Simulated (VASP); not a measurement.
# TaTlO3 (Pm-3m) in VASP: a series of runs

Runs on TaTlO3. Level: PBEsol. Tasks: single point.

Program: VASP 6.6.1. These are calculated values, not measurements. Logs are shortened: lines on timing, memory, paths and dates and some standing lists are left out, and cuts for length are marked.

### 1 The structure

It takes space group Pm-3m (No. 221, cubic). Conventional cell: a = 4.163 Å, b = 4.163 Å, c = 4.163 Å, α = 90.00°, β = 90.00°, γ = 90.00°. Ta (site symmetry m-3m) has 12 O at 2.94 Å as nearest neighbours. Around Tl (site symmetry m-3m) lie 6 O at 2.08 Å. O (site symmetry 4/mmm) is surrounded by 2 Tl at 2.08 Å.

The cell was built by a generator and needn't be a form met in nature.

### 2 Single point, PBEsol

The input, INCAR:

```
SYSTEM = TaTlO3
PREC = Accurate
ENCUT = 520
EDIFF = 1E-6
ISMEAR = -1
SIGMA = 0.02
LREAL = .False.
LASPH = .True.
NELM = 100
ALGO = Normal
ISIF = 2
LWAVE = .False.
LCHARG = .True.
GGA = PS
LELF = .True.
LVHAR = .True.
NBANDS = 29
```

The input, KPOINTS:

```
regular mesh
0
Gamma
  6 6 6
  0 0 0
```

The input, POSCAR:

```
TaTlO3
1.0
    4.1631610486      0.0000000000      0.0000000000
    0.0000000000      4.1631610486      0.0000000000
    0.0000000000      0.0000000000      4.1631610486
Ta Tl O
1 1 3
Direct
    0.0000000000      0.0000000000      0.0000000000
    0.5000000000      0.5000000000      0.5000000000
    0.5000000000      0.5000000000      0.0000000000
    0.0000000000      0.5000000000      0.5000000000
    0.5000000000      0.0000000000      0.5000000000
```

Potentials or basis: VASP PAW PBE potentials, release 64 (Ta_pv, Tl_d, O).

Launch:

```sh
cat potpaw_PBE.64/Ta_pv/POTCAR potpaw_PBE.64/Tl_d/POTCAR potpaw_PBE.64/O/POTCAR > POTCAR
mpirun -np 1 vasp_std > vasp.out
```

OUTCAR:

```text
SYSTEM = TaTlO3
   PREC = Accurate
   ENCUT = 520
   EDIFF = 1E-6
   ISMEAR = -1
   LREAL = .False.
   LASPH = .True.
   NELM = 100
   ISIF = 2
   GGA = PS

 ion  position               nearest neighbor table
   1  0.000  0.000  0.000-   2 3.61   2 3.61   2 3.61   2 3.61   2 3.61   2 3.61   2 3.61   2 3.61

   2  0.500  0.500  0.500-   3 2.08   4 2.08   5 2.08   3 2.08   5 2.08   4 2.08   1 3.61   1 3.61
                             1 3.61   1 3.61   1 3.61   1 3.61   1 3.61   1 3.61
   3  0.500  0.500  0.000-   2 2.08   2 2.08
   4  0.000  0.500  0.500-   2 2.08   2 2.08
   5  0.500  0.000  0.500-   2 2.08   2 2.08

  LATTYP: Found a simple cubic cell.
 ALAT       =     4.1631610486

  Lattice vectors:

 A1 = (   4.1631610486,   0.0000000000,   0.0000000000)
 A2 = (   0.0000000000,   4.1631610486,   0.0000000000)
 A3 = (   0.0000000000,   0.0000000000,   4.1631610486)

Analysis of symmetry for initial positions (statically):
=====================================================================
 Subroutine PRICEL returns:
 Original cell was already a primitive cell.

 Routine SETGRP: Setting up the symmetry group for a
 simple cubic supercell.

 Subroutine GETGRP returns: Found 48 space group operations
[... 9 lines left out ...]

 Routine SETGRP: Setting up the symmetry group for a
 simple cubic supercell.

 Subroutine GETGRP returns: Found 48 space group operations
[... 11 lines left out ...]
                                     Primitive cell

  volume of cell :      72.1555

  direct lattice vectors                    reciprocal lattice vectors
     4.163161049  0.000000000  0.000000000     0.240202094  0.000000000  0.000000000
     0.000000000  4.163161049  0.000000000     0.000000000  0.240202094  0.000000000
     0.000000000  0.000000000  4.163161049     0.000000000  0.000000000  0.240202094

  length of vectors
     4.163161049  4.163161049  4.163161049     0.240202094  0.240202094  0.240202094

  position of ions in fractional coordinates (direct lattice)
     0.000000000  0.000000000  0.000000000
     0.500000000  0.500000000  0.500000000
     0.500000000  0.500000000  0.000000000
     0.000000000  0.500000000  0.500000000
     0.500000000  0.000000000  0.500000000

  ion indices of the primitive-cell ions
   primitive index   ion index
                 1           1
                 2           2
                 3           3
                 4           4
                 5           5

----------------------------------------------------------------------------------------

 KPOINTS: regular mesh

Automatic generation of k-mesh.
 Grid dimensions read from file:
 generate k-points for:    6    6    6

 Generating k-lattice:

  Cartesian coordinates                     Fractional coordinates (reciprocal lattice)
     0.040033682  0.000000000  0.000000000     0.166666667  0.000000000  0.000000000
     0.000000000  0.040033682  0.000000000     0.000000000  0.166666667  0.000000000
     0.000000000  0.000000000  0.040033682     0.000000000  0.000000000  0.166666667

  Length of vectors
     0.040033682  0.040033682  0.040033682

  Shift w.r.t. Gamma in fractional coordinates (k-lattice)
     0.000000000  0.000000000  0.000000000

 Subroutine IBZKPT returns following result:
 ===========================================

 Found     20 irreducible k-points:

 Following reciprocal coordinates:
            Coordinates               Weight
  0.000000  0.000000  0.000000      1.000000
  0.166667  0.000000  0.000000      6.000000
  0.333333  0.000000  0.000000      6.000000
  0.500000  0.000000  0.000000      3.000000
  0.166667  0.166667  0.000000     12.000000
  0.333333  0.166667  0.000000     24.000000
[... 12 lines left out ...]
  0.500000  0.500000  0.333333      6.000000
  0.500000  0.500000  0.500000      1.000000
   k-points           NKPTS =     20   k-points in BZ     NKDIM =     20   number of bands    NBANDS=     29
   number of dos      NEDOS =    301   number of ions     NIONS =      5
   total plane-waves  NPLWV =  32768
   dimension x,y,z NGX =    32 NGY =   32 NGZ =   32
   dimension x,y,z NGXF=    64 NGYF=   64 NGZF=   64
   ions per type =               1   1   3
   NGX,Y,Z   is equivalent  to a cutoff of  12.78, 12.78, 12.78 a.u.
   NGXF,Y,Z  is equivalent  to a cutoff of  25.56, 25.56, 25.56 a.u.
 SYSTEM =  TaTlO3
   PREC   = accura    normal or accurate (medium, high low for compatibility)
   ISTART =      0    job   : 0-new  1-cont  2-samecut
   ICHARG =      2    charge: 1-file 2-atom 10-const
   ISPIN  =      1    spin polarized calculation?
   LNONCOLLINEAR =      F non collinear calculations
   LSORBIT =      F    spin-orbit coupling
   LASPH  =      T    aspherical Exc in radial PAW
   ENCUT  =  520.0 eV  38.22 Ry    6.18 a.u.   7.74  7.74  7.74*2*pi/ulx,y,z
   NELM   =    100;   NELMIN=  2; NELMDL= -5     # of ELM steps
   EDIFF  = 0.1E-05   stopping-criterion for ELM
   LREAL  =      F    real-space projection
   EDIFFG = 0.1E-04   stopping-criterion for IOM
   NSW    =      0    number of steps for IOM
   IBRION =     -1    ionic relax: 0-MD 1-quasi-New 2-CG
   NFREE  =      0    steps in history (QN), initial steepest desc. (CG)
   ISIF   =      2    stress and relaxation
   ISYM   =      2    0-nonsym 1-usesym 2-fastsym
   POTIM  = 0.5000    time-step for ionic-motion
   TEBEG  =    0.0;   TEEND  =   0.0 temperature during run
   PSTRESS=    0.0 pullay stress
   NELECT =      42.0000    total number of electrons
   NUPDOWN=      -1.0000    fix difference up-down
   EMIN   =  10.00;   EMAX   =-10.00  energy-range for DOS
   EFERMI =   0.00;   METHOD = LEGACY
   ISMEAR =    -1;   SIGMA  =   0.02  broadening in eV -4-tet -1-fermi 0-gaus
   EFERMI_NEDOS =   21; number of points for ismear=-14 and -15
   IALGO  =     38    algorithm
   IMIX   =      4    mixing-type and parameters
     AMIX     =   0.40;   BMIX     =  1.00
     AMIX_MAG =   1.60;   BMIX_MAG =  1.00
  volume/ion in A,a.u.               =      14.43        97.39
  Fermi-wavevector in a.u.,A,eV,Ry     =   1.366894  2.583054 25.421100  1.868398
  Thomas-Fermi vector in A             =   2.492994
   LORBIT       =      0    0 simple, 1 ext, 2 COOP (PROOUT), +10 PAW based schemes
   GGA     = PS    functional components
   LHFCALC =     F    Hartree Fock is set to
   AEXX    =    0.0000 exact exchange contribution
   IVDW    =     0    specifies the selected vdW correction
   LEPSILON=     F    determine dielectric tensor
   LRPA    =     F    only Hartree local field effects (RPA)
 non-spin polarized calculation
  energy-cutoff  :      520.00
  volume of cell :       72.16
 maximum number of plane-waves:      1980
 NGX is ok and might be reduce to    32
   NGX = 15   NGY = 15   NGZ = 15

 number of electron      42.0000004 magnetization

 Free energy of the ion-electron system (eV)
  ---------------------------------------------------
  ext. energy  EPLUGINS =         0.00000000
  ---------------------------------------------------
  free energy    TOTEN  =       -28.17909882 eV

  energy without entropy =      -28.16805151  energy(sigma->0) =      -28.17357516

 E-fermi :   5.2899     XC(G=0): -11.3101

 val. band max:        5.2820829959   @ k =   0.5000   0.5000   0.0000
 cond. band min:       5.2903095533   @ k =   0.5000   0.5000   0.0000
 fundamental gap:      0.0082265574
 Fermi energy:         5.2898812360

 k-point     1 :       0.0000    0.0000    0.0000
  band No.  band energies     occupation
      1     -31.4789      2.00000
      2     -31.4789      2.00000
      3     -31.4789      2.00000
      4     -14.2822      2.00000
      5     -13.3370      2.00000
      6     -13.3370      2.00000
[... 21 lines left out ...]
     28      14.5554      0.00000
     29      14.5554      0.00000

 k-point     2 :       0.1667    0.0000    0.0000
  band No.  band energies     occupation
      1     -31.4817      2.00000
      2     -31.4787      2.00000
      3     -31.4787      2.00000
      4     -14.1854      2.00000
      5     -13.3314      2.00000
      6     -13.2808      2.00000
[... 21 lines left out ...]
     28      13.3024      0.00000
     29      14.4144      0.00000

 k-point     3 :       0.3333    0.0000    0.0000
  band No.  band energies     occupation
      1     -31.4873      2.00000
      2     -31.4783      2.00000
      3     -31.4783      2.00000
      4     -13.9995      2.00000
      5     -13.3198      2.00000
      6     -13.1289      2.00000
[... 21 lines left out ...]
     28      11.1478      0.00000
     29      14.0928      0.00000

 k-point     4 :       0.5000    0.0000    0.0000
  band No.  band energies     occupation
      1     -31.4901      2.00000
      2     -31.4781      2.00000
      3     -31.4781      2.00000
      4     -13.9142      2.00000
      5     -13.3140      2.00000
      6     -13.0244      2.00000
[... 21 lines left out ...]
     28      10.5717      0.00000
     29      13.9077      0.00000

 k-point     5 :       0.1667    0.1667    0.0000
  band No.  band energies     occupation
      1     -31.4816      2.00000
      2     -31.4814      2.00000
      3     -31.4785      2.00000
      4     -14.0871      2.00000
      5     -13.2986      2.00000
      6     -13.2540      2.00000
[... 21 lines left out ...]
     28      13.1914      0.00000
     29      13.2866      0.00000
[... 382 lines left out ...]
     28      11.9945      0.00000
     29      12.3400      0.00000

 k-point    18 :       0.5000    0.3333    0.3333
  band No.  band energies     occupation
      1     -31.4881      2.00000
      2     -31.4852      2.00000
      3     -31.4851      2.00000
      4     -13.2378      2.00000
      5     -13.0602      2.00000
      6     -12.9643      2.00000
[... 21 lines left out ...]
     28      11.6430      0.00000
     29      12.2989      0.00000

 k-point    19 :       0.5000    0.5000    0.3333
  band No.  band energies     occupation
      1     -31.4878      2.00000
      2     -31.4878      2.00000
      3     -31.4849      2.00000
      4     -13.1499      2.00000
      5     -12.9600      2.00000
      6     -12.9600      2.00000
[... 21 lines left out ...]
     28      11.9329      0.00000
     29      12.3213      0.00000

 k-point    20 :       0.5000    0.5000    0.5000
  band No.  band energies     occupation
      1     -31.4875      2.00000
      2     -31.4875      2.00000
      3     -31.4875      2.00000
      4     -12.9595      2.00000
      5     -12.9595      2.00000
      6     -12.9595      2.00000
[... 21 lines left out ...]
     28      12.6168      0.00000
     29      12.6168      0.00000

------------------------ aborting loop because EDIFF is reached ----------------------------------------

  FORCE on cell =-STRESS in cart. coord.  units (eV):
  Direction    XX          YY          ZZ          XY          YZ          ZX
  --------------------------------------------------------------------------------------
  -------------------------------------------------------------------------------------
  Total        0.0806049      0.0806049      0.0806049      0.0000000      0.0000000     -0.0000000
  in kB        1.7897920      1.7897920      1.7897920      0.0000000      0.0000000     -0.0000000
  external PRESSURE =       1.7897920 kB  Pullay stress =       0.0000000 kB

 VOLUME and BASIS-vectors are now :
 -----------------------------------------------------------------------------
  energy-cutoff  :      520.00
  volume of cell :       72.16
      direct lattice vectors                 reciprocal lattice vectors
     4.163161049  0.000000000  0.000000000     0.240202094  0.000000000  0.000000000
     0.000000000  4.163161049  0.000000000     0.000000000  0.240202094  0.000000000
     0.000000000  0.000000000  4.163161049     0.000000000  0.000000000  0.240202094

 POSITION                                       TOTAL-FORCE (eV/Angst)
 -----------------------------------------------------------------------------------
      0.00000      0.00000      0.00000         0.000000      0.000000      0.000000
      2.08158      2.08158      2.08158         0.000000      0.000000      0.000000
      2.08158      2.08158      0.00000         0.000000      0.000000      0.000000
      0.00000      2.08158      2.08158         0.000000      0.000000      0.000000
      2.08158      0.00000      2.08158         0.000000      0.000000      0.000000
 -----------------------------------------------------------------------------------
    total drift:                                0.000000     -0.000000     -0.000000

  FREE ENERGIE OF THE ION-ELECTRON SYSTEM (eV)
  ---------------------------------------------------
  free  energy   TOTEN  =       -28.1790988164 eV

  energy  without entropy=      -28.1680515076  energy(sigma->0) =      -28.17357516
```

Run time: 23 s. Hardware: 1 thread of Intel Xeon Platinum 8488C (Sapphire Rapids), shared host; peak memory 0.19 GiB.

Results:

* Free energy: -28.1791 eV
* Pressure: 0.2 GPa
* Band gap on the k mesh: none (metal or under the smearing width)

Caveat: the PAW data sets were made with another functional, which shifts forces and pressure a little.

### 3 Single point, PBEsol

The input, INCAR:

```
PREC = Accurate
ENCUT = 520
EDIFF = 1E-6
ISMEAR = -1
SIGMA = 0.02
LREAL = False
LASPH = True
NELM = 80
ALGO = Normal
ISIF = 2
LWAVE = False
LCHARG = False
GGA = PS
NBANDS = 29
```

The input, KPOINTS:

```
regular mesh
0
Gamma
  6 6 6
```

POSCAR is that of step 2.

Potentials or basis: VASP PAW PBE potentials, release 64 (Ta_pv, Tl_d, O).

Launch:

```sh
cat potpaw_PBE.64/Ta_pv/POTCAR potpaw_PBE.64/Tl_d/POTCAR potpaw_PBE.64/O/POTCAR > POTCAR
mpirun -np 1 vasp_std > vasp.out
```

Wall time 21 s (1 thread of Intel Xeon Platinum 8488C (Sapphire Rapids), shared host); peak memory 0.19 GiB.

The run converged. Its results:

```
Free energy            : -28.1791 eV
Pressure               : 0.2 GPa
Band gap on the k mesh : none (metal or under the smearing width)
```

Levels at points of the mesh, in eV from the Fermi level:
```tsv
k point	band 18	band 19	band 20	band 21	band 22	band 23	band 24	band 25
(0.00, 0.00, 0.00)	-2.94	-2.94	-2.94	-1.67	-0.97	-0.97	-0.04	-0.04
(0.50, 0.00, 0.00)	-3.30	-2.93	-2.93	-0.07	-0.06	0.49	1.08	1.08
(0.50, 0.50, 0.00)	-3.47	-2.35	-0.01	0.00	0.25	0.88	1.10	1.10
(0.50, 0.50, 0.50)	-2.12	-0.38	-0.38	-0.38	0.01	0.01	0.50	0.50
```

Caveat: the PAW data sets were made with another functional, which shifts forces and pressure a little.
